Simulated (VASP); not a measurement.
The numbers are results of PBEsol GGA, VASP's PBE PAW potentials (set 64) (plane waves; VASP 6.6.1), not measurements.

A VASP calculation is set up with these files.

File KPOINTS:
```
Automatic mesh
0
Gamma
3 3 4
0 0 0
```

**INCAR**
```
SYSTEM=Rb2MnF5
ISIF=2
PREC=Accurate
NELM=100
LMAXMIX=4   ! l cut-off of mixed one-centre charges
LWAVE=.False.
LCHARG=.False.
SIGMA=0.05   ! width (eV)
LREAL=.False.   ! projection in real space or not
ALGO=Normal   ! blocked Davidson
LORBIT=11   ! lm-projected
LASPH=.True.   ! aspherical one-centre terms
EDIFF=1E-6
ISPIN=2
ENCUT=400   ! plane-wave cut-off (eV)
ISMEAR=-1   ! Fermi-Dirac
GGA=PS   ! PBEsol
```

**POSCAR**
```
Rb2MnF5
1
    5.8657510000     0.0000000000     0.0000000000
    0.0000000000     5.8657510000     0.0000000000
    0.0000000000     0.0000000000     4.0804460000
Rb Mn F
2 1 5
Direct
  0.0000000000   0.5000000000   0.5000000000
  0.5000000000   0.0000000000   0.5000000000
  0.0000000000   0.0000000000   0.0000000000
  0.0000000000   0.0000000000   0.5000000000
  0.7794800000   0.7794800000   0.0000000000
  0.2205200000   0.2205200000   0.0000000000
  0.2205200000   0.7794800000   0.0000000000
  0.7794800000   0.2205200000   0.0000000000
```

POTCAR, in this order: Rb_sv Mn_pv F (PBE.64 set). Program: vasp_std. The INCAR's line for the spin-polarised start is left out here.

The resulting files:

**OSZICAR**
```
       N       E                     dE             d eps       ncg     rms          rms(c)
DAV:   1     0.549398069005E+03    0.54940E+03   -0.31795E+04  1604   0.131E+03
DAV:   2    -0.289394906150E+01   -0.55229E+03   -0.53383E+03  1792   0.368E+02
DAV:   3    -0.475819093071E+02   -0.44688E+02   -0.44478E+02  1960   0.113E+02
DAV:   4    -0.487572120138E+02   -0.11753E+01   -0.11736E+01  2143   0.160E+01
DAV:   5    -0.487828136682E+02   -0.25602E-01   -0.25598E-01  1989   0.202E+00    0.287E+01
DAV:   6    -0.429804161620E+02    0.58024E+01   -0.30826E+01  1862   0.454E+01    0.206E+01
DAV:   7    -0.429028850812E+02    0.77531E-01   -0.42994E+00  1677   0.211E+01    0.150E+01
DAV:   8    -0.428734758684E+02    0.29409E-01   -0.28325E-01  1807   0.306E+00    0.765E+00
DAV:   9    -0.428474129093E+02    0.26063E-01   -0.15187E-01  1753   0.388E+00    0.141E+00
DAV:  10    -0.428474862743E+02   -0.73365E-04   -0.31090E-02  1748   0.167E+00    0.486E-01
DAV:  11    -0.428520922364E+02   -0.46060E-02   -0.62160E-03  1669   0.469E-01    0.250E-01
DAV:  12    -0.428540536719E+02   -0.19614E-02   -0.97395E-04  1687   0.256E-01    0.175E-01
DAV:  13    -0.428544762788E+02   -0.42261E-03   -0.11512E-04  1746   0.684E-02    0.103E-01
DAV:  14    -0.428553481914E+02   -0.87191E-03   -0.31273E-04  1523   0.102E-01    0.443E-02
DAV:  15    -0.428554925266E+02   -0.14434E-03   -0.81164E-05  1606   0.548E-02    0.204E-02
DAV:  16    -0.428555164882E+02   -0.23962E-04   -0.28480E-05  1538   0.318E-02    0.881E-03
DAV:  17    -0.428555178938E+02   -0.14056E-05   -0.27902E-06  1469   0.138E-02    0.902E-03
DAV:  18    -0.428555188321E+02   -0.93833E-06   -0.20038E-06  1194   0.953E-03
   1 F= -.42855519E+02 E0= -.42848274E+02  d E =-.144900E-01  mag=     4.0000
```

File OUTCAR:
```
------------------------ aborting loop because EDIFF is reached ----------------------------------------
  FORCE on cell =-STRESS in cart. coord.  units (eV):
  Direction    XX          YY          ZZ          XY          YZ          ZX
  --------------------------------------------------------------------------------------
  Total       -1.9879717     -1.9879717     -3.1685568      0.0000000      0.0000000     -0.0000000
  in kB      -22.6864160    -22.6864160    -36.1590651      0.0000000      0.0000000     -0.0000000
  external PRESSURE =     -27.1772991 kB  Pullay stress =       0.0000000 kB
  volume of cell :      140.40
      direct lattice vectors                 reciprocal lattice vectors
     5.865751000  0.000000000  0.000000000     0.170481154  0.000000000  0.000000000
     0.000000000  5.865751000  0.000000000     0.000000000  0.170481154  0.000000000
     0.000000000  0.000000000  4.080446000     0.000000000  0.000000000  0.245071250
 POSITION                                       TOTAL-FORCE (eV/Angst)
 -----------------------------------------------------------------------------------
      0.00000      2.93288      2.04022        -0.000000      0.000000      0.000000
      2.93288      0.00000      2.04022        -0.000000      0.000000      0.000000
      0.00000      0.00000      0.00000        -0.000000      0.000000      0.000000
      0.00000      0.00000      2.04022        -0.000000      0.000000      0.000000
      4.57224      4.57224      0.00000        -0.511253     -0.511253      0.000000
      1.29352      1.29352      0.00000         0.511253      0.511253      0.000000
      1.29352      4.57224      0.00000         0.511253     -0.511253      0.000000
      4.57224      1.29352      0.00000        -0.511253      0.511253     -0.000000
 -----------------------------------------------------------------------------------
    total drift:                               -0.000000     -0.000000     -0.000000
  FREE ENERGIE OF THE ION-ELECTRON SYSTEM (eV)
  ---------------------------------------------------
  free  energy   TOTEN  =       -42.8555188321 eV

  energy  without entropy=      -42.8410288403  energy(sigma->0) =      -42.84827384

 total charge

# of ion       s       p       d       tot
------------------------------------------
    1        1.934   5.365   0.022   7.321
    2        1.934   5.365   0.022   7.321
    3        0.306   6.384   4.927  11.617
    4        1.770   4.384   0.000   6.154
    5        1.771   4.369   0.000   6.140
    6        1.771   4.369   0.000   6.140
    7        1.771   4.369   0.000   6.140
    8        1.771   4.369   0.000   6.140
--------------------------------------------------
tot         13.030  38.972   4.971  56.973

 magnetization (x)

# of ion       s       p       d       tot
------------------------------------------
    1        0.000   0.000   0.000   0.001
    2        0.000   0.000   0.000   0.001
    3        0.026   0.027   3.563   3.617
    4        0.010   0.094   0.000   0.105
    5        0.001   0.033   0.000   0.034
    6        0.001   0.033   0.000   0.034
    7        0.001   0.033   0.000   0.034
    8        0.001   0.033   0.000   0.034
--------------------------------------------------
tot          0.040   0.255   3.564   3.859
```
(Selected blocks of OUTCAR.)

OUTCAR:
```
 val. band max:        1.8409900856   @ k =   0.3333   0.3333   0.5000

 cond. band min:       1.9961994027   @ k =   0.3333   0.3333   0.5000


 Fermi energy:         1.8942007317

 spin component 1

 k-point     1 :       0.0000    0.0000    0.0000
  band No.  band energies     occupation
      1     -49.7391      1.00000
      2     -49.7390      1.00000
      3     -49.2851      1.00000
      4     -25.0052      1.00000
      5     -24.8920      1.00000
      6     -22.7215      1.00000
      7     -22.2423      1.00000
      8     -22.1900      1.00000
      9     -22.1863      1.00000
     10     -22.1863      1.00000
     11      -9.2279      1.00000
     12      -9.2279      1.00000
     13      -9.0905      1.00000
     14      -9.0905      1.00000
     15      -9.0355      1.00000
     16      -8.8083      1.00000
     17      -5.7642      1.00000
     18      -5.6028      1.00000
     19      -5.5712      1.00000
     20      -5.1718      1.00000
     21      -4.4897      1.00000
     22      -4.4897      1.00000
     23      -4.4755      1.00000
     24      -4.4755      1.00000
     25      -3.4132      1.00000
     26      -3.4132      1.00000
     27      -3.3742      1.00000
     28      -3.1192      1.00000
     29      -3.0142      1.00000
     30      -3.0142      1.00000
     31      -2.6873      1.00000
     32      -0.8762      1.00000
     33      -0.8377      1.00000
     34      -0.8377      1.00000
     35      -0.2950      1.00000
     36       2.2193      0.00150
     37       4.1311      0.00000
     38       6.6999      0.00000
     39       7.0957      0.00000
     40       7.3834      0.00000
     41       8.5034      0.00000

 k-point     2 :       0.3333    0.0000    0.0000
  band No.  band energies     occupation
      1     -49.7391      1.00000
      2     -49.7390      1.00000
      3     -49.2852      1.00000
      4     -24.9731      1.00000
      5     -24.9152      1.00000
...
```

At this cut-off the stress carries a Pulay error, which pulls relaxed volumes low. The run has a spin-polarised start. Other spin orders were not tried in this run.

The structure comes from a computed database's Rb2MnF5 entry (P4/mmm); how it stands against other phases isn't given here. The cell was not relaxed at this level, and its lattice lengths were scaled by 0.98 from the entry's, which makes its volume 5.9 % smaller.
